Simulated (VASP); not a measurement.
Level of theory: RPBE GGA, VASP's PBE PAW potentials (set 64) (plane waves; VASP).

VASP input:

### POSCAR
```
Ir
1
   -0.0000000000     1.9435590460     1.9435590460
    1.9435590460     0.0000000000     1.9435590460
    1.9435590460     1.9435590460    -0.0000000000
Ir
1
Direct
  0.0000000000   0.0000000000   0.0000000000
```

### KPOINTS
```
K-points
0
gamma
14 14 14
```

### INCAR
```
# general
SYSTEM  = Ir
PREC    = Accurate
ENCUT   = 520   # plane-wave cut-off (eV)
LREAL   = .FALSE.
LASPH   = .TRUE.   # aspherical one-centre terms

# electronic loop
EDIFF   = 1E-6   # SCF stop (eV)
NELM    = 100
ALGO    = Normal   # blocked Davidson
LMAXMIX = 6   # l cut-off of mixed one-centre charges

# smearing
ISMEAR  = 1   # Methfessel-Paxton
SIGMA   = 0.1   # width (eV)

# functional
GGA     = RP   # RPBE

# ions
IBRION  = 2   # conjugate gradients
NSW     = 60   # most ionic steps
ISIF    = 3   # ions, shape and volume
EDIFFG  = -0.01   # ionic stop

# output
LWAVE   = .FALSE.
LCHARG  = .FALSE.
```

POTCAR, in this order: Ir (PBE.64 set). Program: vasp_std.

Unless said otherwise, spin-orbit coupling is left out, though it shifts the bands of the heavy elements here.

Q: Predict the energy per atom (σ→0) and band gap (on the k-mesh).

A: 
| Item | Value |
|---|---|
| energy per atom (σ→0) | -8.179 eV/atom |
| band gap (on the k-mesh) | none (metal, semimetal or under 0.01 eV) |

OSZICAR:
```
...
   2 F= -.81796563E+01 E0= -.81791190E+01  d E =0.114029E-03
       N       E                     dE             d eps       ncg     rms          rms(c)
DAV:   1    -0.818021253048E+01   -0.55577E-03   -0.16219E-02  1776   0.209E+00    0.173E-01
DAV:   2    -0.817981487365E+01    0.39766E-03   -0.10529E-03  1792   0.447E-01    0.603E-02
DAV:   3    -0.817977774971E+01    0.37124E-04   -0.17688E-04  2008   0.166E-01    0.249E-02
DAV:   4    -0.817977939296E+01   -0.16433E-05   -0.46107E-06  2096   0.242E-02    0.144E-03
DAV:   5    -0.817977937531E+01    0.17648E-07   -0.62767E-08   888   0.316E-03
   3 F= -.81797794E+01 E0= -.81792438E+01  d E =-.902316E-05
```

The compound is Ir in the fcc structure. This run relaxes it. Symmetry was kept, so distortions that lower it aren't found. The start is the result of an earlier pass, so the volume barely changes (from 14.68 to 14.69 Å³/atom).
